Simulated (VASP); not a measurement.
## Which native defect does TiAs form most easily?

Wanted: a map of the native defects of TiAs, all in one supercell and at one level. The start is a cell from a database of measured crystal structures.

Method: PBEsol; plane waves and PAW (As, Ti), in the first sound run; inputs show where later runs differ, in VASP 6.6.1.

The database entry behind the starting cell differs from later determinations by our own check (an axis about 2.0 % long against later determinations), so it need not match the best structure at ambient conditions.

**1. The host crystal**

Symmetry: P6_3/mmc, No. 194, hexagonal system. Conventional cell: a = 3.650 Å, b = 3.650 Å, c = 12.300 Å, α = 90.00°, β = 90.00°, γ = 120.00°. As has 6 Ti at 2.61 Å nearest. Nearest to Ti lie 6 As at 2.61 Å. Farther neighbours are not listed.

Coordinates:

```xyz
8
Lattice="3.6500 0.0000 0.0000 -1.8250 3.1610 0.0000 0.0000 0.0000 12.3000" Properties=species:S:1:pos:R:3 pbc="T T T"
As    1.8250    1.0537    3.0750
As    0.0000    2.1073    9.2250
As    0.0000    0.0000    6.1500
As    0.0000    0.0000    0.0000
Ti    1.8250    1.0537   10.7625
Ti    0.0000    2.1073    4.6125
Ti    1.8250    1.0537    7.6875
Ti    0.0000    2.1073    1.5375
```

**2. The host at zero pressure**

The later steps need the crystal at this functional's own lattice; a raised cutoff keeps the stress reliable while the cell changes.

Contents of INCAR:

```
SYSTEM = TiAs
PREC = Accurate
ENCUT = 350
EDIFF = 1E-06
NELM = 120
ISMEAR = 0
SIGMA = 0.05
LREAL = .FALSE.
ALGO = Normal
GGA = PS
NBANDS = 26
LASPH = .TRUE.
LORBIT = 11
LWAVE = .FALSE.
LCHARG = .FALSE.
KPAR = 8
IBRION = 2
NSW = 40
ISIF = 3
EDIFFG = -0.02
POTIM = 0.4
```

Contents of POSCAR:

```
TiAs
1.0
    3.6500000000      0.0000000000      0.0000000000
   -1.8250000000      3.1609927238      0.0000000000
    0.0000000000      0.0000000000     12.3000000000
As Ti
4 4
Direct
    0.6666666667      0.3333333333      0.2500000000
    0.3333333333      0.6666666667      0.7500000000
    0.0000000000      0.0000000000      0.5000000000
    0.0000000000      0.0000000000      0.0000000000
    0.6666666667      0.3333333333      0.8750000000
    0.3333333333      0.6666666667      0.3750000000
    0.6666666667      0.3333333333      0.6250000000
    0.3333333333      0.6666666667      0.1250000000
```

Contents of KPOINTS:

```
Automatic mesh
0
Gamma
6 6 2
0 0 0
```

Potentials, in the order of the species: As and Ti (PBE family, release 64).

On the command line:

```sh
> mpirun -np 8 vasp_std
```

What it wrote:

```text
[banner, memory and clock lines left out]
running    8 mpi-ranks, on    1 nodes
 distrk:  each k-point on    1 cores,    8 groups
 distr:  one band on    1 cores,    1 groups

 POSCAR found type information on POSCAR AsTi
 POSCAR found :  2 types and       8 ions
|                                                                             |
|           W    W    AA    RRRRR   N    N  II  N    N   GGGG   !!!           |
|           W    W   A  A   R    R  NN   N  II  NN   N  G    G  !!!           |
|           W    W  A    A  R    R  N N  N  II  N N  N  G       !!!           |
|           W WW W  AAAAAA  RRRRR   N  N N  II  N  N N  G  GGG   !            |
|           WW  WW  A    A  R   R   N   NN  II  N   NN  G    G                |
|           W    W  A    A  R    R  N    N  II  N    N   GGGG   !!!           |
|                                                                             |
|     For optimal performance we recommend to set                             |
|       NCORE = 2 up to number-of-cores-per-socket                            |
|     NCORE specifies how many cores store one orbital (NPAR=cpu/NCORE).      |
|     This setting can greatly improve the performance of VASP for DFT.       |
|     The default, NCORE=1 might be grossly inefficient on modern             |
|     multi-core architectures or massively parallel machines. Do your        |
|     Unfortunately you need to use the default for GW and RPA                |
|     calculations (for HF NCORE is supported but not extensively tested      |
|     yet).                                                                   |
|                                                                             |

|                                                                             |
|               ----> ADVICE to this user running VASP <----                  |
|                                                                             |
|     You enforced a specific xc type in the INCAR file but a different       |
|     [... a line on the potential file left out ...]
|     I HOPE YOU KNOW WHAT YOU ARE DOING!                                     |
|                                                                             |

 LDA part: xc-table for (Slater+PW92), standard interpolation
 POSCAR, INCAR and KPOINTS ok, starting setup
 FFT: planning ... GRIDC
 FFT: planning ... GRID_SOFT
 FFT: planning ... GRID
 WAVECAR not read
 entering main loop
       N       E                     dE             d eps       ncg     rms          rms(c)
DAV:   1     0.166093668234E+03    0.16609E+03   -0.98946E+03   728   0.881E+02
DAV:   2    -0.384347201536E+02   -0.20453E+03   -0.19666E+03   754   0.222E+02
DAV:   3    -0.694144330659E+02   -0.30980E+02   -0.30358E+02  1064   0.809E+01
DAV:   4    -0.704768820496E+02   -0.10624E+01   -0.10593E+01   960   0.163E+01
DAV:   5    -0.704967954911E+02   -0.19913E-01   -0.19895E-01   976   0.222E+00    0.277E+01
DAV:   6    -0.615306741384E+02    0.89661E+01   -0.67941E+01  1018   0.438E+01    0.549E+00
DAV:   7    -0.611286918047E+02    0.40198E+00   -0.62856E+00  1038   0.156E+01    0.560E+00
DAV:   8    -0.610010875585E+02    0.12760E+00   -0.12947E+00  1018   0.688E+00    0.132E+00
DAV:   9    -0.609793182858E+02    0.21769E-01   -0.12253E-01  1022   0.225E+00    0.354E-01
DAV:  10    -0.609791092889E+02    0.20900E-03   -0.84603E-03  1048   0.471E-01    0.577E-02
DAV:  11    -0.609789797178E+02    0.12957E-03   -0.11733E-03   968   0.198E-01    0.431E-02
DAV:  12    -0.609789680181E+02    0.11700E-04   -0.29404E-04  1044   0.773E-02    0.219E-02
DAV:  13    -0.609789697666E+02   -0.17485E-05   -0.40090E-05   998   0.333E-02    0.107E-02
DAV:  14    -0.609789619847E+02    0.77819E-05   -0.82900E-06   966   0.168E-02    0.433E-03
DAV:  15    -0.609789619820E+02    0.27767E-08   -0.50615E-06   750   0.864E-03
   1 F= -.60978962E+02 E0= -.60975042E+02  d E =-.609790E+02
 curvature:   0.00 expect dE= 0.000E+00 dE for cont linesearch  0.000E+00
 trial: gam= 0.00000 g(F)=  0.109E+00 g(S)=  0.435E+00 ort = 0.000E+00 (trialstep = 0.100E+01)
 search vector abs. value=  0.543E+00
 bond charge predicted
       N       E                     dE             d eps       ncg     rms          rms(c)
DAV:   1    -0.615213986326E+02   -0.54244E+00   -0.14283E+01   728   0.218E+01    0.504E+00
DAV:   2    -0.612908068093E+02    0.23059E+00   -0.38960E-01   958   0.319E+00    0.317E+00
DAV:   3    -0.612058375215E+02    0.84969E-01   -0.33821E-01   760   0.267E+00    0.827E-01
DAV:   4    -0.612042952654E+02    0.15423E-02   -0.16808E-02   840   0.735E-01    0.443E-01
DAV:   5    -0.612047942493E+02   -0.49898E-03   -0.10363E-02   864   0.428E-01    0.237E-01
DAV:   6    -0.612038171442E+02    0.97711E-03   -0.44208E-03   864   0.327E-01    0.774E-02
DAV:   7    -0.612037968508E+02    0.20293E-04   -0.61427E-04   936   0.107E-01    0.455E-02
DAV:   8    -0.612037890161E+02    0.78347E-05   -0.48935E-05   906   0.325E-02    0.217E-02
DAV:   9    -0.612037810594E+02    0.79566E-05   -0.35492E-05   838   0.238E-02    0.191E-03
DAV:  10    -0.612037815402E+02   -0.48075E-06   -0.60889E-06   732   0.131E-02
   2 F= -.61203782E+02 E0= -.61201485E+02  d E =-.224820E+00
[... from here on, the cycles between the ionic steps are left out ...]
   3 F= -.61213710E+02 E0= -.61210814E+02  d E =-.234748E+00
   4 F= -.61326079E+02 E0= -.61324504E+02  d E =-.112369E+00
   5 F= -.61338354E+02 E0= -.61336759E+02  d E =-.124644E+00
   6 F= -.61338645E+02 E0= -.61337003E+02  d E =-.124935E+00
   7 F= -.61345001E+02 E0= -.61343270E+02  d E =-.635593E-02
   8 F= -.61349540E+02 E0= -.61347853E+02  d E =-.108946E-01
   9 F= -.61350757E+02 E0= -.61349011E+02  d E =-.121705E-02
 trial-energy change:   -0.001217  1 .order   -0.001214   -0.001556   -0.000872
 step:   2.2078(harm=  2.2078)  dis= 0.00143  next Energy=   -61.351309 (dE=-0.177E-02)
 bond charge predicted
       N       E                     dE             d eps       ncg     rms          rms(c)
DAV:   1    -0.613513278970E+02   -0.57056E-03   -0.36812E-02   728   0.938E-01    0.782E-02
DAV:   2    -0.613513650329E+02   -0.37136E-04   -0.17580E-03  1002   0.231E-01    0.490E-02
DAV:   3    -0.613513207267E+02    0.44306E-04   -0.13339E-04  1020   0.561E-02    0.117E-02
DAV:   4    -0.613513182028E+02    0.25239E-05   -0.23142E-05   976   0.269E-02    0.487E-03
DAV:   5    -0.613513177896E+02    0.41316E-06   -0.27803E-06   662   0.807E-03
  10 F= -.61351318E+02 E0= -.61349476E+02  d E =-.177773E-02
 curvature:  -1.15 expect dE=-0.177E-04 dE for cont linesearch -0.551E-08
 trial: gam= 0.01452 g(F)=  0.132E-04 g(S)=  0.213E-05 ort = 0.283E-05 (trialstep = 0.122E+01)
 search vector abs. value=  0.158E-04
 reached required accuracy - stopping structural energy minimisation
```

Elapsed: 73 s, on 8 MPI ranks of Intel Xeon Platinum 8259CL at 2.50GHz (Skylake/Cascade Lake), shared host; peak memory 2 GiB.

The logs omit lines about the potential files and the build; timing stands in the text.

Parts of OUTCAR (step 2):

```text
ion  position               nearest neighbor table
   1  0.667  0.333  0.250-   6 2.61   8 2.61   6 2.61   8 2.61   6 2.61   8 2.61
   2  0.333  0.667  0.750-   5 2.61   7 2.61   5 2.61   7 2.61   5 2.61   7 2.61
   3  0.000  0.000  0.500-   6 2.61   7 2.61   6 2.61   7 2.61   7 2.61   6 2.61
   4  0.000  0.000  0.000-   5 2.61   8 2.61   8 2.61   5 2.61   5 2.61   8 2.61
   5  0.667  0.333  0.875-   2 2.61   4 2.61   2 2.61   4 2.61   4 2.61   2 2.61   7 3.08
   6  0.333  0.667  0.375-   1 2.61   3 2.61   1 2.61   3 2.61   3 2.61   1 2.61   8 3.08
   7  0.667  0.333  0.625-   2 2.61   3 2.61   2 2.61   3 2.61   3 2.61   2 2.61   5 3.08
   8  0.333  0.667  0.125-   1 2.61   4 2.61   1 2.61   4 2.61   4 2.61   1 2.61   6 3.08

  LATTYP: Found a hexagonal cell.
 ALAT       =     3.6500000000
 C/A-ratio  =     3.3698630137

 Subroutine GETGRP returns: Found 24 space group operations
 (whereof 12 operations were pure point group operations)

The static configuration has the point symmetry D_3d.
 The point group associated with its full space group is D_6h.

 Found     14 irreducible k-points:

   k-points           NKPTS =     14   k-points in BZ     NKDIM =     14   number of bands    NBANDS=     26

   dimension x,y,z NGX =    24 NGY =   24 NGZ =   80
   dimension x,y,z NGXF=    48 NGYF=   48 NGZF=  160

   ENCUT  =  350.0 eV  25.72 Ry    5.07 a.u.   5.57  5.57 18.76*2*pi/ulx,y,z

   NELECT =      36.0000    total number of electrons

 k-points in reciprocal lattice and weights: Automatic mesh
   0.00000000  0.00000000  0.00000000       0.014
   0.16666667  0.00000000  0.00000000       0.083
   0.33333333  0.00000000  0.00000000       0.083
   0.50000000  0.00000000  0.00000000       0.042
   0.16666667  0.16666667  0.00000000       0.083
   0.33333333  0.16666667  0.00000000       0.167
   0.33333333  0.33333333  0.00000000       0.028
   0.00000000  0.00000000  0.50000000       0.014
   0.16666667  0.00000000  0.50000000       0.083
[...]
0.33333333  0.16666667  0.50000000       0.167
   0.33333333  0.33333333  0.50000000       0.028

 average (electrostatic) potential at core
       1 -48.8079       2 -48.8079       3 -48.9929       4 -48.9929       5 -24.6429
       6 -24.6429       7 -24.6429       8 -24.6429

 E-fermi :   5.3426

 k-point     1 :       0.0000    0.0000    0.0000
  band No.  band energies     occupation
    ...
     14       4.5360      2.00000
     15       5.0650      2.00000
     16       5.0650      2.00000
     17       5.1605      2.00000
     18       5.1605      2.00000
     19       5.7554      0.00000
     20       5.7554      0.00000
     21       5.8514      0.00000
     22       5.8514      0.00000
     23       6.0765      0.00000
    ...

 k-point     2 :       0.1667    0.0000    0.0000
  band No.  band energies     occupation
    ...
     14       3.5993      2.00000
     15       3.9566      2.00000
     16       4.4069      2.00000
     17       4.5413      2.00000
     18       5.1609      2.00000
     19       5.4532      0.00176
     20       5.6978      0.00000
     21       5.7116      0.00000
     22       5.8178      0.00000
     23       6.4706      0.00000
    ...

 k-point     3 :       0.3333    0.0000    0.0000
  band No.  band energies     occupation
    ...
     14       3.0251      2.00000
     15       3.3653      2.00000
     16       3.9798      2.00000
     17       4.0391      2.00000
     18       4.6610      2.00000
     19       5.6998      0.00000
     20       5.9370      0.00000
     21       6.1179      0.00000
     22       6.1587      0.00000
     23       6.5999      0.00000
    ...

  Total        0.0085993      0.0085993      0.0171649      0.0000000      0.0000000     -0.0000000
  in kB        0.1027174      0.1027174      0.2050333      0.0000000      0.0000000     -0.0000000
  external PRESSURE =       0.1368227 kB  Pullay stress =       0.0000000 kB

  energy-cutoff  :      350.00
  volume of cell :      134.13
      direct lattice vectors                 reciprocal lattice vectors
     3.598402253  0.000000000  0.000000000     0.277901115  0.160446284 -0.000000000
    -1.799201127  3.116307764 -0.000000000    -0.000000000  0.320892568  0.000000000
     0.000000000 -0.000000000 11.961272215    -0.000000000  0.000000000  0.083603147

 POSITION                                       TOTAL-FORCE (eV/Angst)
 -----------------------------------------------------------------------------------
      1.79920      1.03877      2.99032         0.000000      0.000000     -0.000000
     -0.00000      2.07754      8.97095        -0.000000     -0.000000      0.000000
      0.00000     -0.00000      5.98064         0.000000      0.000000      0.000000
      0.00000      0.00000     -0.00000         0.000000      0.000000      0.000000
      1.79920      1.03877     10.55738         0.000000     -0.000000      0.009252
     -0.00000      2.07754      4.57674        -0.000000      0.000000      0.009252
      1.79920      1.03877      7.38453         0.000000     -0.000000     -0.009252
     -0.00000      2.07754      1.40389         0.000000      0.000000     -0.009252
 -----------------------------------------------------------------------------------
    total drift:                                0.000000      0.000000     -0.000000

  FREE ENERGIE OF THE ION-ELECTRON SYSTEM (eV)
  ---------------------------------------------------
  free  energy   TOTEN  =       -61.3513177896 eV

  energy  without entropy=      -61.3476332319  energy(sigma->0) =      -61.34947551

 reached required accuracy - stopping structural energy minimisation

 total charge
# of ion       s       p       d       tot
------------------------------------------
    1        1.213   1.611   0.044   2.868
    2        1.213   1.611   0.044   2.868
    3        1.216   1.700   0.063   2.979
    4        1.216   1.700   0.063   2.979
    5        0.402   0.615   2.602   3.619
    6        0.402   0.615   2.602   3.619
    7        0.402   0.615   2.602   3.619
    8        0.402   0.615   2.602   3.619
--------------------------------------------------
tot          6.465   9.082  10.624  26.171

[... 3 further parts left out ...]
```

CONTCAR:

```
TiAs
   1.00000000000000
     3.5984022530301027    0.0000000000000000    0.0000000000000000
    -1.7992011265150514    3.1163077641466117   -0.0000000000000000
     0.0000000000000000   -0.0000000000000000   11.9612722151074848
  As              Ti
     4     4
Direct
     0.6666666667000030    0.3333333332999970    0.2500000000000000
     0.3333333332999970    0.6666666667000030    0.7500000000000000
     0.0000000000000000    0.0000000000000000    0.5000000000000000
     0.0000000000000000    0.0000000000000000    0.0000000000000000
     0.6666666667000030    0.3333333332999970    0.8826302580516254
     0.3333333332999970    0.6666666667000030    0.3826302580516254
     0.6666666667000030    0.3333333332999970    0.6173697419483746
     0.3333333332999970    0.6666666667000030    0.1173697419483746
```

The k-mesh is coarse for a metal. The PAW data sets were made with PBE, which is usual practice but a small mismatch for other functionals. The data set Ti keeps the semicore shell frozen, which is cheaper and a little less accurate. The run keeps the 24 symmetry operations of its start, so it cannot find a distortion of lower symmetry.

Relaxation path:

```csv
step,energy less that of the first step (eV),largest force (eV/Å),pressure (GPa),volume (Å³)
1,0.0000,0.8390,-6.18,141.91
2,-0.2248,0.9161,3.66,130.96
3,-0.2347,0.9246,1.78,132.71
4,-0.3471,0.3312,1.70,132.45
5,-0.3594,0.0618,1.80,132.35
6,-0.3597,0.0145,1.82,132.33
7,-0.3660,0.0173,-1.27,135.39
8,-0.3706,0.0161,-0.09,134.17
9,-0.3718,0.0132,-0.04,134.15
10,-0.3724,0.0093,0.01,134.13
```

```
conventional cell, symmetrised  before   after  change
                         a (Å)   3.650   3.598  -1.4 %
                         b (Å)   3.650   3.598  -1.4 %
                         c (Å)  12.300  11.961  -2.8 %
              volume (Å³/atom)   17.74   16.77  -5.5 %
```

The atoms that moved most (Å, as changes of fractional coordinates times the final cell):

```
atom     dx     dy      dz  length
 Ti8  0.000  0.000  -0.091   0.091
 Ti7  0.000  0.000  -0.091   0.091
 Ti6  0.000  0.000   0.091   0.091
 Ti5  0.000  0.000   0.091   0.091
```

The relaxed structure:

```
As Ti
1.0
     3.59840    0.00000    0.00000
    -1.79920    3.11631    0.00000
     0.00000    0.00000   11.96127
As Ti
4 4
Direct
  0.66667 0.33333 0.25000
  0.33333 0.66667 0.75000
  0.00000 0.00000 0.50000
  0.00000 0.00000 0.00000
  0.66667 0.33333 0.88263
  0.33333 0.66667 0.38263
  0.66667 0.33333 0.61737
  0.33333 0.66667 0.11737
```

Numbers from this step:

```
electronic cycles                               : 80
electrons                                       : 36
free energy (TOTEN)                             : -61.3513 eV
energy at zero smearing                         : -61.3495 eV
Fermi energy                                    : 5.343 eV
labelled metallic, from the levels on this mesh : yes
```

The run ended after 10 ionic steps, 0.372 eV below its first step, once forces and stress met EDIFFG = -0.02.

(Part 1 of 6 ends here.)

[Lines on the potential files, build, host, timing and source positions are cut from VASP's logs without a mark.]

[Logs are printed without paths, hosts, clocks, repeated set-up lines and the standing remarks that a program may print on its own settings, such as how far it seeks lower states.]

[Hosts, paths, dates, database ids (printed as entryN), source tags and the programs' standing remarks are cut or masked in the printed files.]

[In band tables of VASP the shares of atoms and orbitals are scaled to a sum of 1 inside the atoms' spheres.]

[Runs that stopped without an error message from VASP are left out.]
